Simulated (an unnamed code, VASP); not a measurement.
# Cross-check of Ga3As2P between VASP and the unnamed code, part 2 of 2

Wanted: the spread between two codes on one cell, functional and k mesh. The cell is taken from a series of runs on this material, whose earlier steps may have relaxed, scaled, displaced or heated it; both programs get it as it stands.

VASP 6.6.1 and the unnamed code.

So far: Starting point; VASP: G0W0 gap, PBEsol.

## 3. The unnamed code: G0W0 gap, PBEsol

Level of this step: the unnamed code beside VASP: G0W0 on Kohn-Sham DFT, plane waves, PBEsol (unnamed code).

The unnamed code runs on its PAW soft_1 files.

The same cell, functional and mesh now go to the unnamed code, which takes its cutoff from its data sets.

File input.yaml:

```yaml
crystal:
  lattice:
    - [3.9526667531, 0.0, 0.0]
    - [0.0, 3.9526667531, 0.0]
    - [0.0, 0.0, 16.7187632196]
  atoms:
    - { symbol: Ga, position: [0.0, 0.0, 0.0395351084] }
    - { symbol: As, position: [0.5, 0.0, 0.1249220021] }
    - { symbol: Ga, position: [0.5, 0.5, 0.2101910291] }
    - { symbol: As, position: [0.0, 0.5, 0.2956087313] }
    - { symbol: Ga, position: [0.0, 0.0, 0.381024283] }
    - { symbol: As, position: [0.5, 0.0, 0.4664398346] }
    - { symbol: Ga, position: [0.5, 0.5, 0.5518575369] }
    - { symbol: As, position: [0.0, 0.5, 0.6371265638] }
    - { symbol: Ga, position: [0.0, 0.0, 0.7225134575] }
    - { symbol: P, position: [0.5, 0.0, 0.8017342396] }
    - { symbol: Ga, position: [0.5, 0.5, 0.881024283] }
    - { symbol: P, position: [0.0, 0.5, 0.9603143264] }
kpoints:
  mp_grid: { grid: [4, 4, 2] }
hamiltonian:
  xc: pbesol
  pseudopotentials: { kind: paw, paw: { folder: soft_1 }, xc_functional: pbe }
scf:
  occupations: { method: fixed }
gw:
  n_empty_bands: 275
  ecut_chi: 60
  qp_bands: [v4, c4]
  qp_kpoints: band_edges
  screening: { model: contour_deformation }
```

The run is started by

```console
dft run input.yaml --threads 2 --pin off --max-ram 73728MiB --backend cuda --events-out ev --progress --plain --runs-dir out --devices 1 --max-vram 13GiB
```

Numbers of over 12 decimals in the logs are rounded to 6 here.

What it wrote:

```text
GPUs: using 1 of 1 available (devices: 1).
Engine: dft, x86_64-unknown-linux-gnu
Pseudopotentials: kind: paw
Pseudopotential: Ga, paw, valence charge 13, recommended cutoff 420 eV (normal), soft_1/Ga.paw
Pseudopotential: As, paw, valence charge 15, recommended cutoff 420 eV (normal), soft_1/As.paw
Pseudopotential: P, paw, valence charge 5, recommended cutoff 420 eV (normal), soft_1/P.paw
Functional definition: PBEsol
  exchange = pbesol_x
  correlation = pbesol_c
device memory: the entry about to start is reckoned to put 3.3 GiB on a device that reports 32.2 GiB free (of which the cap on the GPU budget leaves the run 13.0 GiB)
GPU FFT provider: cuFFT
GPU libraries: cuBLAS 13.8.2, cuFFT 12.4.0, cuSOLVER 12.3.4
Crystal: 12 atoms, lattice volume = 261.207 Å³
Basis set: ecut = 420 eV, 5143 PW (Γ)
Bands: 89, of which v1, the nominal top of the filled ones, is band 74 counted from 1 (73 counted from 0)
Symmetry: 8 space group operations
Space group: P-4m2 (ITA 115), of the structure as read, at distance tolerance 6.4e-5 Å
k-points: 12 of 32
Non-local potential: Ga, projectors of the file, l = 0: 2, l = 1: 2, l = 2: 3, l = 3: 1
Non-local potential: As, projectors of the file, l = 0: 2, l = 1: 2, l = 2: 3, l = 3: 1
Non-local potential: P, projectors of the file, l = 0: 2, l = 1: 2, l = 2: 1
PAW form: soft (Blöchl's): semilocal exchange-correlation on the pseudo side does not see the compensation charge
PAW frozen core: Ga, regenerated for the run's functional, and the local potential with it (the file was generated under x = pbe(κ = 0.804, μ = 0.219515), c = pbe(β = 0.066725))
PAW frozen core: As, regenerated for the run's functional, and the local potential with it (the file was generated under x = pbe(κ = 0.804, μ = 0.219515), c = pbe(β = 0.066725))
PAW frozen core: P, regenerated for the run's functional, and the local potential with it (the file was generated under x = pbe(κ = 0.804, μ = 0.219515), c = pbe(β = 0.066725))
PAW one-centre angular grid: Ga, 590 points (default); XC on 64 Gauss nodes
PAW one-centre angular grid: As, 590 points (default); XC on 64 Gauss nodes
PAW one-centre angular grid: P, 110 points (default); XC on 64 Gauss nodes
Initial density: superposition of atomic densities (chi_scale 0.1, normalization cell, long waves kept (reshape's long-wave potential 0.59 eV rms))
Initial wavefunctions: pseudopotential atomic-orbital guess
GPU buffer pool allocated for 87480 grid points (all kernels)
GPU transforms: local potential and band sums: pruned to the plane-wave sphere, on 27×27×120
Functional: x = pbesol(κ = 0.804, μ = 0.123457), c = pbesol(β = 0.046)
SCF iter   1: F=—  HF=-43196.361260 eV  |F-HF|=—  |Δ(HF+E_count)|=         —  Δρ=4.49e-2  dr2=6.34e0  ethr=3.10e-3  ⟨swp⟩=5.0  Hψ=3434  notcnv=0  defer=142
preconditioner: auto → Resta (q_TF=auto, 2.482 Å⁻¹)  ε∞=3.8  [insulator: Δε(μ)=0.299 eV  Ē_g=14.298 eV  n_scr=76 (ndim 8)  ℏωp=23.9 eV  f_vac=0.000  ε∞_Penn≈3.8]
SCF iter   2: F=—  HF=-43195.467860 eV  |F-HF|=—  |Δ(HF+E_count)|=   8.93e-1  Δρ=2.50e-2  dr2=1.26e0  ethr=3.10e-3  ⟨swp⟩=2.2  Hψ=1316  notcnv=0  defer=131
SCF iter   3: F=—  HF=-43195.251450 eV  |F-HF|=—  |Δ(HF+E_count)|=   2.16e-1  Δρ=1.13e-2  dr2=3.30e-1  ethr=8.50e-4  ⟨swp⟩=2.0  Hψ=1269  notcnv=0  defer=152
SCF iter   4: F=—  HF=-43195.192868 eV  |F-HF|=—  |Δ(HF+E_count)|=   5.86e-2  Δρ=2.07e-3  dr2=1.46e-2  ethr=2.23e-4  ⟨swp⟩=3.4  Hψ=1890  notcnv=0  defer=153
SCF iter   5: F=—  HF=-43195.193515 eV  |F-HF|=—  |Δ(HF+E_count)|=   6.46e-4  Δρ=1.09e-3  dr2=3.25e-3  ethr=9.87e-6  ⟨swp⟩=3.0  Hψ=1875  notcnv=0  defer=156
SCF iter   6: F=—  HF=-43195.193454 eV  |F-HF|=—  |Δ(HF+E_count)|=   6.10e-5  Δρ=4.47e-4  dr2=7.44e-4  ethr=2.20e-6  ⟨swp⟩=2.0  Hψ=1637  notcnv=0  defer=156
SCF iter   7: F=—  HF=-43195.193700 eV  |F-HF|=—  |Δ(HF+E_count)|=   2.46e-4  Δρ=1.13e-4  dr2=5.24e-5  ethr=5.03e-7  ⟨swp⟩=2.0  Hψ=1869  notcnv=0  defer=156
SCF iter   8: F=—  HF=-43195.193744 eV  |F-HF|=—  |Δ(HF+E_count)|=   4.36e-5  Δρ=4.16e-5  dr2=4.12e-6  ethr=3.54e-8  ⟨swp⟩=2.0  Hψ=1908  notcnv=0  defer=150
SCF iter   9: F=—  HF=-43195.193753 eV  |F-HF|=—  |Δ(HF+E_count)|=   9.13e-6  Δρ=1.17e-5  dr2=3.05e-7  ethr=2.78e-9  ⟨swp⟩=2.0  Hψ=1853  notcnv=0  defer=150
SCF iter  10: F=-43195.193753 eV  HF=-43195.193753 eV  |F-HF|=1.93e-8  |Δ(HF+E_count)|=   4.67e-7  Δρ=3.36e-6  dr2=2.96e-8  ethr=6.76e-11  ⟨swp⟩=12.8  Hψ=5215  notcnv=0
SCF 1 converged in 10 iterations: F = -43195.193753 eV  dr2 = 2.96e-8
  greatest PAW one-centre occupation: 0.999 electrons in one spin orbital (limit 2), on the As atom at site 3 (counted from 0), in its partial waves of l = 2
device memory: the entry about to start is reckoned to put 3.9 GiB (of the 4.0 GiB reckoned in all, the device holds 0.1 GiB already) on a device that reports 32.2 GiB free (of which the cap on the GPU budget leaves the run 12.9 GiB)
NSCF: frozen V_eff on 12 k-points
[...]
k-point 2: bands = [... 70 lower, 6.7412, 6.7582, 6.7784, 7.3595, 9.2079, 9.2730, 9.4299, 9.9121, ... 11 higher]
  k-point 11: bands = [... 70 lower, 4.6353, 4.6679, 4.7111, 4.7111, 9.4406, 9.4406, 9.5921, 9.5921, ... 11 higher]
--- G₀W₀: contour deformation, 7 samples at zero and on the imaginary axis and 1 off it, 32 q-points, 275 empty bands' worth ---
  eigenvalues of the whole cell's RPA ε∞ on this k-mesh (on a slab, of 1 + 4πα/V) = 19.4156, 25.0673, 25.0673; static W/v taken at q = 0 is 0.037213
  gw.qp_kpoints: band_edges: 8 of 12 stored k-points solved, in 1 pass; an edge of the gap read off the rows below is read off those points alone
    valence top: of the k-points left out ik 6 came nearest to being solved in a further pass, in band 74 (counted from 1, as in the quasiparticle table): it holds the edge there only if its correction is more favourable than any solved in that band by at least 1.183 eV; those differ by 0.128 eV
    conduction bottom: of the k-points left out ik 6 came nearest to being solved in a further pass, in band 75 (counted from 1, as in the quasiparticle table): it holds the edge there only if its correction is more favourable than any solved in that band by at least 0.635 eV; those differ by 0.565 eV
  `?` marks the rows in doubt; gw_qp.tsv's column doubts and the gw_qp event give each row's grounds
    ik  band        ε_KS         Σx   Σc(E_QP)       V_xc       Z   E_QP_lin       E_QP  E_QP is
     0    71      6.6516   -16.2366     1.7525   -14.3179  0.7568     6.4847     6.4854  root
     0    72      7.5709   -16.5444     1.0817   -15.3913  0.7676     7.4995     7.4996  root
     0    73      7.6148   -16.9793     1.4686   -15.4009  0.7657     7.5047     7.5050  root
     0    74      7.6148   -16.9793     1.4686   -15.4009  0.7657     7.5047     7.5050  root
     0    75      8.4309   -11.7772    -3.3140   -15.8671  0.7769     9.2638     9.2068  root ?
     0    76      8.8147    -7.6698    -3.7009   -11.7613  0.7734     9.2097     9.2052  root
     0    77      8.8724    -6.8264    -3.6900   -10.7601  0.7799     9.1177     9.1162  root
     0    78      9.1653    -7.3350    -3.6867   -11.3280  0.7789     9.4742     9.4716  root
     1    71      7.1373   -16.6597     1.6031   -14.9166  0.7598     6.9968     6.9973  root
     1    72      7.1373   -16.6597     1.6031   -14.9166  0.7598     6.9968     6.9973  root
     1    73      7.3856   -16.6218     1.4976   -15.0050  0.7649     7.2662     7.2665  root
     1    74      7.3856   -16.6218     1.4976   -15.0050  0.7649     7.2662     7.2665  root
     1    75      8.7684    -7.5660    -3.6764   -11.6025  0.7750     9.1322     9.1285  root
     1    76      8.8563    -6.9773    -3.6704   -10.9082  0.7796     9.1186     9.1168  root
     1    77      9.3529   -10.7492    -3.3652   -14.7143  0.7668     9.9676     9.9528  root
     1    78      9.4134    -7.1165    -3.7872   -11.1966  0.7771     9.7088     9.7064  root
     2    71      6.7412   -16.1366     1.4173   -14.6078  0.7612     6.6294     6.6297  root
     2    72      6.7582   -16.4202     1.7578   -14.5054  0.7582     6.6006     6.6012  root
     2    73      6.7784   -16.1151     1.4100   -14.5927  0.7618     6.6658     6.6661  root
     2    74      7.3595   -16.8457     1.5778   -15.1484  0.7636     7.2397     7.2400  root
     2    75      9.2079    -9.4271    -3.5548   -13.5351  0.7728     9.7725     9.7612  root
     2    76      9.2730    -9.6407    -3.5391   -13.7460  0.7732     9.8512     9.8391  root
     2    77      9.4299    -8.0332    -3.7492   -12.2030  0.7747     9.8561     9.8504  root
     2    78      9.9121    -8.3794    -3.8496   -12.6786  0.7698    10.3687    10.3617  root
     3    71      6.6832   -16.0162     1.4612   -14.4299  0.7598     6.5577     6.5580  root
[...]
11    71      4.6353   -15.5438     2.3464   -12.9485  0.7310     4.3844     4.3864  root
    11    72      4.6679   -15.5367     2.3316   -12.9559  0.7318     4.4167     4.4188  root
    11    73      4.7111   -15.3320     2.2535   -12.8407  0.7342     4.4714     4.4733  root
    11    74      4.7111   -15.3320     2.2535   -12.8407  0.7342     4.4714     4.4733  root
    11    75      9.4406    -7.2218    -3.6415   -11.1143  0.7798     9.6932     9.6916  root
    11    76      9.4406    -7.2218    -3.6415   -11.1143  0.7798     9.6932     9.6916  root
    11    77      9.5921    -7.1434    -3.6699   -11.0432  0.7798     9.8233     9.8219  root
    11    78      9.5921    -7.1434    -3.6699   -11.0432  0.7798     9.8233     9.8219  root
```

It took 18 s on 1 × NVIDIA H100 80GB HBM3 (shared by up to 6 runs) with 2 threads of AMD EPYC 7R13 (Zen 3), shared host; peak memory 1.7 GiB.

## 4. Side by side

Known differences besides the potentials themselves: fixed occupations in the unnamed code, narrow Gaussian smearing in VASP; the data sets hold 148 valence electrons in the unnamed code (on its PAW soft_1 files) and 108 in VASP; the cutoff is 420 eV in the unnamed code and 430 eV in VASP; the unnamed code makes its cores anew for this functional, VASP keeps those of its PBE data sets; VASP leaves aspherical gradient terms in its spheres out (LASPH is not set), the unnamed code keeps them; the unnamed code integrates over frequency by contour deformation, VASP on a grid of NOMEGA points; the unnamed code's G0W0 levels solve the quasiparticle equation, VASP's are linearised. Total energies have different zeros and are not compared.

Compared:

```tsv
quantity	unnamed code	VASP	difference
G0W0 gap on the mesh (eV)	1.61	1.58	+0.03
Kohn-Sham gap under it (eV)	0.82	0.82	0.00
```

## 5. Summary of results

```json
{"difference in G0W0 gap on the mesh (G0W0 gap, PBEsol)": "0.028 eV"}
```

In words: The difference in G0W0 gap on the mesh is 0.028 eV (G0W0 gap, PBEsol). The data sets hold unlike numbers of valence electrons (148 in the unnamed code and 108 in VASP), so part of the differences may come from the potentials. How closely two codes agree says nothing of how well the functional describes the real material.

[Lines on the potential files, build, host, timing and source positions are cut from VASP's logs without a mark.]

[Logs are printed without paths, hosts, clocks, repeated set-up lines and the standing remarks that a program may print on its own settings, such as how far it seeks lower states.]

[Hosts, paths, dates, database ids (printed as entryN), source tags and the programs' standing remarks are cut or masked in the printed files.]

[VASP runs that did not converge can be left out without a line of their own.]
